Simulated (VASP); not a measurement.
# BF (R3m) in VASP: relaxation of cell and atoms with PBE

Aim: the relaxation of cell and atoms of BF with PBE.

Program: VASP 6.6.1. These are calculated values, not measurements. Logs are shortened: lines on timing, memory, paths and dates and some standing lists are left out, and cuts for length are marked.

## 1. The cell of the first run

It takes space group R3m (No. 160, trigonal). Conventional cell: a = 2.897 Å, b = 2.897 Å, c = 9.548 Å, α = 90.00°, β = 90.00°, γ = 120.00°. Within 2.7 Å of B (site symmetry 3m) lie 4 F at 2.01 to 2.06 Å. Within 2.7 Å of F (site symmetry 3m) lie 4 B at 2.01 to 2.06 Å.

The cell was generated, and may not be a known phase.

## 2. Relaxation of cell and atoms, PBE

Contents of INCAR:

```
PREC = Accurate ; ENCUT = 600
EDIFF = 1E-7 ; ISMEAR = 0
SIGMA = 0.2 ; LREAL = False
LASPH = True ; NELM = 120
ALGO = Normal ; ISIF = 3
LWAVE = False ; LCHARG = False
GGA = PE ; IBRION = 2
NSW = 36 ; EDIFFG = -0.08
GGA_COMPAT = False ; NELMIN = 4
```

Contents of KPOINTS:

```
Automatic mesh
0
Gamma
  8 8 8
```

Contents of POSCAR:

```
BF
1.0
    1.4485458000      0.8363183100      3.1828154700
   -1.4485458000      0.8363183100      3.1828154700
    0.0000000000     -1.6726366200      3.1828154700
B F
1 1
Direct
    0.9953051200      0.9953051200      0.9953051200
    0.7793245300      0.7793245300      0.7793245300
```

Potentials or basis: VASP PAW PBE potentials, release 64 (B, F).

On the command line:

```
cat potpaw_PBE.64/B/POTCAR potpaw_PBE.64/F/POTCAR > POTCAR
mpirun -np 1 vasp_std > vasp.out
```

OUTCAR:

```text
PREC = Accurate
   ENCUT = 600
   EDIFF = 1E-7
   ISMEAR = 0
   LREAL = False
   LASPH = True
   NELM = 120
   ISIF = 3
   GGA = PE
   IBRION = 2
   NSW = 36
   EDIFFG = -0.08
   NELMIN = 4

 ion  position               nearest neighbor table
   1  0.995  0.995  0.995-   2 2.01   2 2.01   2 2.01
   2  0.779  0.779  0.779-   1 2.01   1 2.01   1 2.01

  LATTYP: Found a trigonal (rhomboedric) cell.
 ALAT       =     3.5955566421
 COS(alpha) =     0.6753897790

  Lattice vectors:

 A1 = (   1.4485458000,   0.8363183100,   3.1828154700)
 A2 = (  -1.4485458000,   0.8363183100,   3.1828154700)
 A3 = (   0.0000000000,  -1.6726366200,   3.1828154700)

Analysis of symmetry for initial positions (statically):
=====================================================================
 Subroutine PRICEL returns:
 Original cell was already a primitive cell.

 Routine SETGRP: Setting up the symmetry group for a
 trigonal (rhombohedral) supercell.

 Subroutine GETGRP returns: Found  6 space group operations
 (whereof  6 operations were pure point group operations)
 out of a pool of 12 trial point group operations.

The static configuration has the point symmetry C_3v.

Analysis of symmetry for dynamics (positions and initial velocities):
=====================================================================
 Subroutine PRICEL returns:
 Original cell was already a primitive cell.

 Routine SETGRP: Setting up the symmetry group for a
 trigonal (rhombohedral) supercell.

 Subroutine GETGRP returns: Found  6 space group operations
 (whereof  6 operations were pure point group operations)
 out of a pool of 12 trial point group operations.

The dynamic configuration has the point symmetry C_3v.

 Subroutine INISYM returns: Found  6 space group operations
 (whereof  6 operations are pure point group operations),
 and found     1 'primitive' translations

----------------------------------------------------------------------------------------

                                     Primitive cell

  volume of cell :      23.1348

  direct lattice vectors                    reciprocal lattice vectors
     1.448545800  0.836318310  3.182815470     0.345173760  0.199286163  0.104729079
    -1.448545800  0.836318310  3.182815470    -0.345173760  0.199286163  0.104729079
     0.000000000 -1.672636620  3.182815470     0.000000000 -0.398572325  0.104729079

  length of vectors
     3.595556642  3.595556642  3.595556644     0.412102025  0.412102025  0.412102024

  position of ions in fractional coordinates (direct lattice)
     0.995305120  0.995305120  0.995305120
     0.779324530  0.779324530  0.779324530

  ion indices of the primitive-cell ions
   primitive index   ion index
                 1           1
                 2           2

----------------------------------------------------------------------------------------

 KPOINTS: Automatic mesh

Automatic generation of k-mesh.
 Grid dimensions read from file:
 generate k-points for:    8    8    8

 Generating k-lattice:

  Cartesian coordinates                     Fractional coordinates (reciprocal lattice)
     0.043146720  0.024910770  0.013091135     0.125000000 -0.000000000  0.000000000
    -0.043146720  0.024910770  0.013091135    -0.000000000  0.125000000  0.000000000
     0.000000000 -0.049821541  0.013091135     0.000000000  0.000000000  0.125000000

  Length of vectors
     0.051512753  0.051512753  0.051512753

  Shift w.r.t. Gamma in fractional coordinates (k-lattice)
     0.000000000  0.000000000  0.000000000

 Subroutine IBZKPT returns following result:
 ===========================================

 Found     65 irreducible k-points:

 Following reciprocal coordinates:
            Coordinates               Weight
  0.000000  0.000000  0.000000      1.000000
  0.125000 -0.000000 -0.000000      6.000000
  0.250000 -0.000000 -0.000000      6.000000
  0.375000 -0.000000 -0.000000      6.000000
  0.500000 -0.000000 -0.000000      3.000000
  0.125000  0.125000 -0.000000      6.000000
[... 16 lines left out ...]
  0.250000  0.125000  0.125000      6.000000
  0.375000  0.125000  0.125000      6.000000
 [... further k-points ...]
   k-points           NKPTS =     65   k-points in BZ     NKDIM =     65   number of bands    NBANDS=      9
   number of dos      NEDOS =    301   number of ions     NIONS =      2
   total plane-waves  NPLWV =  27000
   dimension x,y,z NGX =    30 NGY =   30 NGZ =   30
   dimension x,y,z NGXF=    60 NGYF=   60 NGZF=   60
   ions per type =               1   1
   NGX,Y,Z   is equivalent  to a cutoff of  13.87, 13.87, 13.87 a.u.
   NGXF,Y,Z  is equivalent  to a cutoff of  27.74, 27.74, 27.74 a.u.
 SYSTEM =  unknown system
   PREC   = accura    normal or accurate (medium, high low for compatibility)
   ISTART =      0    job   : 0-new  1-cont  2-samecut
   ICHARG =      2    charge: 1-file 2-atom 10-const
   ISPIN  =      1    spin polarized calculation?
   LNONCOLLINEAR =      F non collinear calculations
   LSORBIT =      F    spin-orbit coupling
   LASPH  =      T    aspherical Exc in radial PAW
   ENCUT  =  600.0 eV  44.10 Ry    6.64 a.u.   7.18  7.18  7.18*2*pi/ulx,y,z
   NELM   =    120;   NELMIN=  4; NELMDL= -5     # of ELM steps
   EDIFF  = 0.1E-06   stopping-criterion for ELM
   LREAL  =      F    real-space projection
   EDIFFG = -.8E-01   stopping-criterion for IOM
   NSW    =     36    number of steps for IOM
   IBRION =      2    ionic relax: 0-MD 1-quasi-New 2-CG
   NFREE  =      1    steps in history (QN), initial steepest desc. (CG)
   ISIF   =      3    stress and relaxation
   ISYM   =      2    0-nonsym 1-usesym 2-fastsym
   POTIM  = 0.5000    time-step for ionic-motion
   TEBEG  =    0.0;   TEEND  =   0.0 temperature during run
   PSTRESS=    0.0 pullay stress
   NELECT =      10.0000    total number of electrons
   NUPDOWN=      -1.0000    fix difference up-down
   EMIN   =  10.00;   EMAX   =-10.00  energy-range for DOS
   EFERMI =   0.00;   METHOD = LEGACY
   ISMEAR =     0;   SIGMA  =   0.20  broadening in eV -4-tet -1-fermi 0-gaus
   EFERMI_NEDOS =   21; number of points for ismear=-14 and -15
   IALGO  =     38    algorithm
   IMIX   =      4    mixing-type and parameters
     AMIX     =   0.40;   BMIX     =  1.00
     AMIX_MAG =   1.60;   BMIX_MAG =  1.00
  volume/ion in A,a.u.               =      11.57        78.06
  Fermi-wavevector in a.u.,A,eV,Ry     =   1.237806  2.339115 20.846359  1.532164
  Thomas-Fermi vector in A             =   2.372358
   LORBIT       =      0    0 simple, 1 ext, 2 COOP (PROOUT), +10 PAW based schemes
   GGA     = PE    functional components
   LHFCALC =     F    Hartree Fock is set to
   AEXX    =    0.0000 exact exchange contribution
   IVDW    =     0    specifies the selected vdW correction
   LEPSILON=     F    determine dielectric tensor
   LRPA    =     F    only Hartree local field effects (RPA)
 conjugate gradient relaxation of ions
 non-spin polarized calculation
 Gauss-broadening in eV      SIGMA  =   0.20
  energy-cutoff  :      600.00
  volume of cell :       23.13
 maximum number of plane-waves:       787
 NGX is ok and might be reduce to    30
   NGX = 15   NGY = 15   NGZ = 15

--------------------------------------- Ionic step        1  -------------------------------------------

 number of electron      10.0000000 magnetization

 number of electron       9.9999999 magnetization

 Free energy of the ion-electron system (eV)
  ---------------------------------------------------
  ext. energy  EPLUGINS =         0.00000000
  ---------------------------------------------------
  free energy    TOTEN  =        -6.81419356 eV

  energy without entropy =       -6.81413531  energy(sigma->0) =       -6.81416444

------------------------ aborting loop because EDIFF is reached ----------------------------------------

  FORCE on cell =-STRESS in cart. coord.  units (eV):
  Direction    XX          YY          ZZ          XY          YZ          ZX
  --------------------------------------------------------------------------------------
  -------------------------------------------------------------------------------------
  Total       -0.7179867     -0.7179867      2.6567600      0.0000000      0.0000000      0.0000000
  in kB      -49.7233531    -49.7233534    183.9909100      0.0000000      0.0000000      0.0000000
  external PRESSURE =      28.1814011 kB  Pullay stress =       0.0000000 kB
[... 89 lines left out ...]
  FREE ENERGIE OF THE ION-ELECTRON SYSTEM (eV)
  ---------------------------------------------------
  free  energy   TOTEN  =        -7.1521691914 eV

  energy  without entropy=       -7.1517640228  energy(sigma->0) =       -7.15196661

 E-fermi :   2.3868     XC(G=0):  -9.6949

 val. band max:        2.3803163039   @ k =  -0.3750   0.1250   0.1250
 cond. band min:       2.5345367892   @ k =  -0.2500   0.2500   0.2500
 fundamental gap:      0.1542204854
 Fermi energy:         2.3867779277

 k-point     1 :       0.0000    0.0000    0.0000
  band No.  band energies     occupation
      1     -24.4809      2.00000
      2      -8.3803      2.00000
      3      -3.1456      2.00000
      4      -1.9539      2.00000
      5      -1.9539      2.00000
      6       6.1891      0.00000
      7      11.0964      0.00000
      8      11.8418      0.00000
      9      11.8418      0.00000
[... 265 lines left out ...]
 k-point    24 :       0.3750    0.1250    0.1250
  band No.  band energies     occupation
      1     -23.6518      2.00000
      2      -7.5367      2.00000
      3      -4.8684      2.00000
      4      -2.5579      2.00000
      5      -1.4112      2.00000
      6       6.8865      0.00000
      7       7.8827      0.00000
      8      10.4793      0.00000
      9      13.0992      0.00000

 [... further k-points ...]

[... ionic steps 4 to 12 ...]

--------------------------------------- Ionic step       13  -------------------------------------------

 number of electron       9.9999994 magnetization

------------------------ aborting loop because EDIFF is reached ----------------------------------------

  FORCE on cell =-STRESS in cart. coord.  units (eV):
  Direction    XX          YY          ZZ          XY          YZ          ZX
  --------------------------------------------------------------------------------------
  -------------------------------------------------------------------------------------
  Total        0.4262747      0.4262747     -0.5195033     -0.0000000      0.0000000      0.0000000
  in kB       38.0586339     38.0586340    -46.3822628     -0.0000000      0.0000000      0.0000000
  external PRESSURE =       9.9116684 kB  Pullay stress =       0.0000000 kB
[... 57 lines left out ...]
  energy  without entropy=       -7.9652983732  energy(sigma->0) =       -7.96652795

--------------------------------------- Ionic step       15  -------------------------------------------

 number of electron       9.9999999 magnetization

 Free energy of the ion-electron system (eV)
  ---------------------------------------------------
  ext. energy  EPLUGINS =         0.00000000
  ---------------------------------------------------
  free energy    TOTEN  =        -7.97389611 eV

  energy without entropy =       -7.96988460  energy(sigma->0) =       -7.97189036

 E-fermi :   3.8427     XC(G=0): -10.6615

 val. band max:        3.8406796654   @ k =   0.5000  -0.0000  -0.0000
 cond. band min:       3.9706900249   @ k =  -0.3750   0.1250   0.1250
 fundamental gap:      0.1300103595
 Fermi energy:         3.8426941951

 k-point     1 :       0.0000    0.0000    0.0000
  band No.  band energies     occupation
      1     -23.6225      2.00000
      2      -7.4268      2.00000
      3      -2.6009      2.00000
      4       0.0153      2.00000
      5       0.0153      2.00000
      6       8.7118      0.00000
      7      14.3872      0.00000
      8      14.6904      0.00000
      9      14.6904      0.00000
[... 305 lines left out ...]
  FREE ENERGIE OF THE ION-ELECTRON SYSTEM (eV)
  ---------------------------------------------------
  free  energy   TOTEN  =        -7.9738961143 eV

  energy  without entropy=       -7.9698846034  energy(sigma->0) =       -7.97189036

 reached required accuracy - stopping structural energy minimisation
```

Run time: 3.8 min. Hardware: 1 thread of Intel Xeon 8481C, shared host; peak memory 0.18 GiB.

Results:

- Free energy: -7.9739 eV
- Relaxed volume: 8.94 Å³/atom
- Relaxed cell: a = 4.312 Å, b = 4.312 Å, c = 4.312 Å, α = 30.10°, β = 30.10°, γ = 30.10°
- Space group after relaxing (to 0.1 Å): R3m (No. 160)
- Energy gained by relaxing: 579.9 meV/atom
- Ionic steps: 15
- Pressure after relaxing: -0.9 GPa
- Largest force after relaxing: 0.029 eV/Å
- Band gap on the k mesh: 0.13 eV (least direct gap 0.90 eV)

Forces in eV/Å, atoms in the order of the input:
```
B    0.000  0.000  0.029
F    0.000  0.000 -0.029
```

Stress tensor (GPa, compression positive):
```
-0.65  0.00  0.00
 0.00 -0.65  0.00
 0.00  0.00 -1.36
```

The path:
| step | energy change (eV) | largest force (eV/Å) | pressure (GPa) | volume (Å³) |
| --- | --- | --- | --- | --- |
| 1 | 0.0000 | 0.1003 | 2.82 | 23.13 |
| 2 | -0.1708 | 0.6146 | -2.75 | 23.77 |
| 3 | -0.3380 | 1.7829 | -14.33 | 25.18 |
| 4 | -0.3430 | 1.4214 | -10.97 | 24.80 |
| 5 | -0.4356 | 1.4387 | -11.88 | 24.46 |
| 6 | -0.7013 | 1.2274 | -14.61 | 23.31 |
| 7 | -0.9755 | 0.2318 | -10.23 | 20.51 |
| 8 | -0.9531 | 0.4893 | -15.25 | 21.79 |
| 9 | -0.9841 | 0.2689 | -14.27 | 21.38 |
| 10 | -1.0809 | 0.6668 | -5.51 | 19.83 |
| 11 | -1.0868 | 0.9683 | -2.48 | 19.40 |
| 12 | -1.1289 | 0.5468 | -1.18 | 18.72 |
| 13 | -1.1450 | 0.0828 | 0.99 | 17.95 |
| 14 | -1.1536 | 0.0371 | 0.24 | 17.92 |
| 15 | -1.1597 | 0.0290 | -0.89 | 17.87 |

Final structure:
```xyz
2
Lattice="1.1198 0.6465 4.1139 -1.1198 0.6465 4.1139 0.0000 -1.2930 4.1139" Properties=species:S:1:pos:R:3 pbc="T T T"
B     0.0000    0.0000    0.0537
F     0.0000    0.0000    9.5064
```

Caveat: the volume moved by over 15 % at a fixed basis, so the end points are rough.
